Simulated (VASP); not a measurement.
Computed with PBE GGA, VASP's PBE PAW potentials (set 64) (plane waves; VASP).

VASP ran on this input.

File KPOINTS:
```
K-points
0
Gamma
 3 3 3
0 0 0
```

INCAR:
```
ALGO=Normal
EDIFF=1E-6
ENCUT=300
GGA=PE
ISIF=2
ISMEAR=-1
LASPH=.TRUE.
LCHARG=.FALSE.
LMAXMIX=4
LREAL=.FALSE.
LWAVE=.FALSE.
NELM=100
PREC=Accurate
SIGMA=0.136
SYSTEM=GaCuSe2
```

**POSCAR**
```
GaCuSe2
1
   -2.7503850000     2.7503850000     5.4540660000
    2.7503850000    -2.7503850000     5.4540660000
    2.7503850000     2.7503850000    -5.4540660000
Ga Cu Se
2 2 4
Direct
  0.2500000000   0.7500000000   0.5000000000
  0.5000000000   0.5000000000   0.0000000000
  0.7500000000   0.2500000000   0.5000000000
  0.0000000000   0.0000000000   0.0000000000
  0.1212200000   0.1250000000   0.4962200000
  0.8750000000   0.3712200000   0.9962200000
  0.6287800000   0.6250000000   0.5037800000
  0.3750000000   0.8787800000   0.0037800000
```

POTCAR, in this order: Ga_d Cu Se (PBE.64 set). Program: vasp_std.

Output

**OSZICAR**
```
       N       E                     dE             d eps       ncg     rms          rms(c)
DAV:   1     0.587111264073E+03    0.58711E+03   -0.23353E+04   524   0.158E+03
DAV:   2     0.676172055236E+02   -0.51949E+03   -0.50636E+03   516   0.446E+02
DAV:   3    -0.259020915532E+02   -0.93519E+02   -0.91908E+02   655   0.174E+02
DAV:   4    -0.322508393191E+02   -0.63487E+01   -0.62575E+01   712   0.465E+01
DAV:   5    -0.324534193669E+02   -0.20258E+00   -0.20206E+00   728   0.868E+00    0.125E+01
DAV:   6    -0.325093002028E+02   -0.55881E-01   -0.33989E+01   685   0.883E+01    0.909E+00
DAV:   7    -0.306277492091E+02    0.18816E+01   -0.84189E+00   656   0.657E+01    0.384E+00
DAV:   8    -0.308552576381E+02   -0.22751E+00   -0.37098E+00   800   0.212E+01    0.321E+00
DAV:   9    -0.307334287757E+02    0.12183E+00   -0.10431E+00   736   0.170E+01    0.477E-01
DAV:  10    -0.307360154533E+02   -0.25867E-02   -0.67652E-02   736   0.393E+00    0.183E-01
DAV:  11    -0.307370694643E+02   -0.10540E-02   -0.11348E-02   784   0.132E+00    0.128E-01
DAV:  12    -0.307368903153E+02    0.17915E-03   -0.13670E-03   784   0.664E-01    0.297E-02
DAV:  13    -0.307369050733E+02   -0.14758E-04   -0.16358E-04   656   0.706E-02    0.147E-02
DAV:  14    -0.307369115973E+02   -0.65240E-05   -0.54817E-05   712   0.108E-01    0.112E-02
DAV:  15    -0.307369097268E+02    0.18705E-05   -0.25553E-05   584   0.992E-02    0.464E-03
DAV:  16    -0.307369098896E+02   -0.16278E-06   -0.42619E-06   488   0.302E-02
   1 F= -.30736910E+02 E0= -.30727800E+02  d E =-.182203E-01
```

### OUTCAR
```
------------------------ aborting loop because EDIFF is reached ----------------------------------------
  FORCE on cell =-STRESS in cart. coord.  units (eV):
  Direction    XX          YY          ZZ          XY          YZ          ZX
  --------------------------------------------------------------------------------------
  Total        7.2205166      7.2205166      7.0601104      0.0000000     -0.0000000      0.0000000
  in kB       70.0989462     70.0989462     68.5416747      0.0000000     -0.0000000      0.0000000
  external PRESSURE =      69.5798557 kB  Pullay stress =       0.0000000 kB
  volume of cell :      165.03
      direct lattice vectors                 reciprocal lattice vectors
    -2.750385000  2.750385000  5.454066000     0.000000000  0.181792731  0.091674725
     2.750385000 -2.750385000  5.454066000     0.181792731  0.000000000  0.091674725
     2.750385000  2.750385000 -5.454066000     0.181792731  0.181792731  0.000000000
 POSITION                                       TOTAL-FORCE (eV/Angst)
 -----------------------------------------------------------------------------------
      2.75039     -0.00000      2.72703        -0.000000     -0.000000     -0.000000
      0.00000      0.00000      5.45407        -0.000000     -0.000000      0.000000
     -0.00000      2.75039      2.72703        -0.000000     -0.000000      0.000000
      0.00000      0.00000      0.00000        -0.000000     -0.000000      0.000000
      1.37519      1.35440     -1.36352         0.000000     -0.214477      0.000000
      1.35440      4.12558      1.36352        -0.214477     -0.000000      0.000000
      1.37519      1.39599      4.09055         0.000000      0.214477     -0.000000
      1.39599     -1.37519      6.81758         0.214477     -0.000000     -0.000000
 -----------------------------------------------------------------------------------
    total drift:                                0.000011      0.000011      0.000025
  FREE ENERGIE OF THE ION-ELECTRON SYSTEM (eV)
  ---------------------------------------------------
  free  energy   TOTEN  =       -30.7369098896 eV

  energy  without entropy=      -30.7186896070  energy(sigma->0) =      -30.72779975
```
(Selected blocks of OUTCAR.)

At this cut-off the stress carries a Pulay error, which pulls relaxed volumes low.

The structure comes from a computed database's GaCuSe2 entry; how it stands against other phases isn't given here. The cell was not relaxed at this level. The k-mesh is coarse (spacing up to 0.54 per Å, 2π included), so the numbers may not be converged in it. The run is one of a series of settings (KPOINTS 3×3×3 Γ-centred mesh against the base run), some of them coarse on purpose.
